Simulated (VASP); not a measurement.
Method: PBE GGA + U (Dudarev), VASP's PBE PAW potentials (set 64) (plane waves; VASP).

Input for VASP

### POSCAR
```
Ca(ZnP)2
1
    4.0154300000     0.0000000000     0.0000000000
   -2.0077150000     3.4774640000     0.0000000000
    0.0000000000     0.0000000000     6.8128800000
Ca Zn P
1 2 2
Direct
  0.0000000000   0.0000000000   0.0000000000
  0.3333330000   0.6666670000   0.6332800000
  0.6666670000   0.3333330000   0.3667200000
  0.6666670000   0.3333330000   0.7362500000
  0.3333330000   0.6666670000   0.2637500000
```

### INCAR
```
# general
SYSTEM   =Ca(ZnP)2
PREC     =Accurate
ENCUT    =400
LREAL    =.False.
LASPH    =.True.

# electronic loop
EDIFF    =1E-6
NELM     =100
ALGO     =Normal
LMAXMIX  =4

# smearing
ISMEAR   =0
SIGMA    =0.05

# functional
GGA      =PE

# DFT+U
LDAU     =.True.
LDAUTYPE =2
LDAUL    =-1 2 -1
LDAUU    =0 6.0 0
LDAUJ    =0 0 0
LDAUPRINT=1

# ions
ISIF     =2

# output
LWAVE    =.False.
LCHARG   =.False.
LORBIT   =10
```

### KPOINTS
```
K-points
0
gamma
6 6 3
0 0 0
```

POTCAR, in this order: Ca_sv Zn P (PBE.64 set). Program: vasp_std.

Output

File OUTCAR:
```
 ion  position               nearest neighbor table
   1  0.000  0.000  0.000-   4 2.93   5 2.93   5 2.93   4 2.93   4 2.93   5 2.93
   2  0.333  0.667  0.633-   4 2.42   4 2.42   4 2.42   5 2.52   3 2.94   3 2.94   3 2.94
   3  0.667  0.333  0.367-   5 2.42   5 2.42   5 2.42   4 2.52   2 2.94   2 2.94   2 2.94
   4  0.667  0.333  0.736-   2 2.42   2 2.42   2 2.42   3 2.52   1 2.93   1 2.93   1 2.93
   5  0.333  0.667  0.264-   3 2.42   3 2.42   3 2.42   2 2.52   1 2.93   1 2.93   1 2.93
  LATTYP: Found a hexagonal cell.
 ALAT       =     4.0154300000
 C/A-ratio  =     1.6966750759
 Subroutine PRICEL returns:
 Original cell was already a primitive cell.
 Subroutine GETGRP returns: Found 12 space group operations
The static configuration has the point symmetry D_3d.
The dynamic configuration has the point symmetry D_3d.
 Subroutine INISYM returns: Found 12 space group operations
 Subroutine IBZKPT returns following result:
 Found     17 irreducible k-points:

 Following reciprocal coordinates:
            Coordinates               Weight
  0.000000  0.000000  0.000000      1.000000
  0.166667  0.000000  0.000000      6.000000
  0.333333  0.000000  0.000000      6.000000
  0.500000 -0.000000  0.000000      3.000000
  0.166667  0.166667  0.000000      6.000000
  0.333333  0.166667  0.000000     12.000000
  0.333333  0.333333  0.000000      2.000000
  0.000000  0.000000  0.333333      2.000000
  0.166667  0.000000  0.333333      6.000000
  0.000000  0.166667  0.333333      6.000000
  0.333333  0.000000  0.333333      6.000000
  0.000000  0.333333  0.333333      6.000000
  0.500000 -0.000000  0.333333      6.000000
  0.166667  0.166667  0.333333     12.000000
  0.333333  0.166667  0.333333     12.000000
 -0.166667  0.500000  0.333333     12.000000
  0.333333  0.333333  0.333333      4.000000
   k-points           NKPTS =     17   k-points in BZ     NKDIM =     17   number of bands    NBANDS=     26
   number of dos      NEDOS =    301   number of ions     NIONS =      5
   total plane-waves  NPLWV =  37632
...
```

File OSZICAR:
```
       N       E                     dE             d eps       ncg     rms          rms(c)
DAV:   1     0.277816645942E+03    0.27782E+03   -0.18564E+04   884   0.168E+03
DAV:   2     0.322873507921E+01   -0.27459E+03   -0.27067E+03   916   0.374E+02
DAV:   3    -0.179314524885E+02   -0.21160E+02   -0.20974E+02  1062   0.115E+02
DAV:   4    -0.185549664724E+02   -0.62351E+00   -0.62286E+00  1488   0.154E+01
DAV:   5    -0.185631601262E+02   -0.81937E-02   -0.81903E-02  1216   0.149E+00    0.914E+00
DAV:   6    -0.174858375144E+02    0.10773E+01   -0.40398E+00  1092   0.297E+01    0.709E+00
DAV:   7    -0.174634390442E+02    0.22398E-01   -0.13445E+00   990   0.703E+00    0.312E+00
DAV:   8    -0.174657827495E+02   -0.23437E-02   -0.41430E-02  1176   0.159E+00    0.102E+00
DAV:   9    -0.174665242575E+02   -0.74151E-03   -0.73987E-03  1248   0.123E+00    0.152E-01
DAV:  10    -0.174666358043E+02   -0.11155E-03   -0.12179E-03  1096   0.412E-01    0.656E-02
DAV:  11    -0.174667892226E+02   -0.15342E-03   -0.33574E-04  1088   0.121E-01    0.326E-02
DAV:  12    -0.174668145547E+02   -0.25332E-04   -0.37036E-05  1128   0.403E-02    0.208E-02
DAV:  13    -0.174668201725E+02   -0.56178E-05   -0.82559E-06   976   0.183E-02    0.681E-03
DAV:  14    -0.174668202865E+02   -0.11393E-06   -0.13870E-06   774   0.168E-02
   1 F= -.17466820E+02 E0= -.17466820E+02  d E =-.301280E-24
```

OUTCAR:
```
------------------------ aborting loop because EDIFF is reached ----------------------------------------
  FORCE on cell =-STRESS in cart. coord.  units (eV):
  Direction    XX          YY          ZZ          XY          YZ          ZX
  --------------------------------------------------------------------------------------
  Total        0.1331639      0.1331639     -0.1158504      0.0000000      0.0000000      0.0000000
  in kB        2.2427027      2.2427022     -1.9511142      0.0000000      0.0000000      0.0000000
  external PRESSURE =       0.8447636 kB  Pullay stress =       0.0000000 kB
  volume of cell :       95.13
      direct lattice vectors                 reciprocal lattice vectors
     4.015430000  0.000000000  0.000000000     0.249039331  0.143782941  0.000000000
    -2.007715000  3.477464000  0.000000000     0.000000000  0.287565881  0.000000000
     0.000000000  0.000000000  6.812880000     0.000000000  0.000000000  0.146780803
 POSITION                                       TOTAL-FORCE (eV/Angst)
 -----------------------------------------------------------------------------------
      0.00000      0.00000      0.00000        -0.000000      0.000000      0.000000
     -0.00000      2.31831      4.31446        -0.000000     -0.000000     -0.065911
      2.00772      1.15915      2.49842         0.000000      0.000000      0.065911
      2.00772      1.15915      5.01598         0.000000      0.000000     -0.029664
     -0.00000      2.31831      1.79690        -0.000000     -0.000000      0.029664
 -----------------------------------------------------------------------------------
    total drift:                                0.000000      0.000000      0.000000
  FREE ENERGIE OF THE ION-ELECTRON SYSTEM (eV)
  ---------------------------------------------------
  free  energy   TOTEN  =       -17.4668202865 eV

  energy  without entropy=      -17.4668202865  energy(sigma->0) =      -17.46682029

 total charge

# of ion       s       p       d       tot
------------------------------------------
    1        2.034   5.852   0.270   8.156
    2        0.530   0.478   9.873  10.881
    3        0.530   0.478   9.873  10.881
    4        1.013   1.541   0.000   2.554
    5        1.013   1.541   0.000   2.554
--------------------------------------------------
tot          5.120   9.889  20.017  35.026
```
(Selected blocks of OUTCAR.)

The structure comes from a computed database's CaZn2P2 entry (P-3m1); how it stands against other phases isn't given here. The cell was not relaxed at this level. The run is one of a series of settings (LDAU = .TRUE., LDAUJ = 0 0 0, LDAUL = -1 2 -1, LDAUTYPE = 2, LDAUU = 0 6.0 0 against the base run), some of them coarse on purpose.
